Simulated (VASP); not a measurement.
```
Sn
1.0
    0.00000     3.24450     3.24450
    3.24450     0.00000     3.24450
    3.24450     3.24450     0.00000
Sn
2
Direct
  0.00000   0.00000   0.00000
  0.25000   0.25000   0.25000
```

The base run (VASP): PBE GGA, plane waves, VASP's PBE PAW potentials (set 64). Run with 400 eV cut-off, 6×6×6 Γ-centred mesh, Gaussian smearing of 0.050 eV, potentials Sn_d.

The base run took about 7 core-seconds. Costs are core time on shared hosts, one run each; read them as rough ratios.

Pressures at a finite cut-off, here 400 eV, hold a Pulay part, which wasn't tested here.

```csv
setting,cost over the base run,electronic steps,pressure (GPa)
GGA = 91,within a factor of 2,12,3.22
GGA = PS,within a factor of 2,12,1.04
base run,reference,12,3.28
GGA = RP,within a factor of 2,12,4.63
GGA = AM,within a factor of 2,12,1.39
"GGA removed, LMIXTAU = .TRUE., METAGGA = R2SCAN",about 6 times,21,1.69
"GGA removed, LMIXTAU = .TRUE., METAGGA = TPSS",[?],21,[?]
```

Question: Fill in the missing entries.

Answer: 
- GGA removed, LMIXTAU = .TRUE., METAGGA = TPSS, cost over the base run: about 7 times
- GGA removed, LMIXTAU = .TRUE., METAGGA = TPSS, pressure (GPa): 2.72

Left out are runs that failed, have no time on record or changed the cell.

The compound is Sn in the diamond structure, grey tin, stable below 13 °C. The cell was not relaxed at this level.
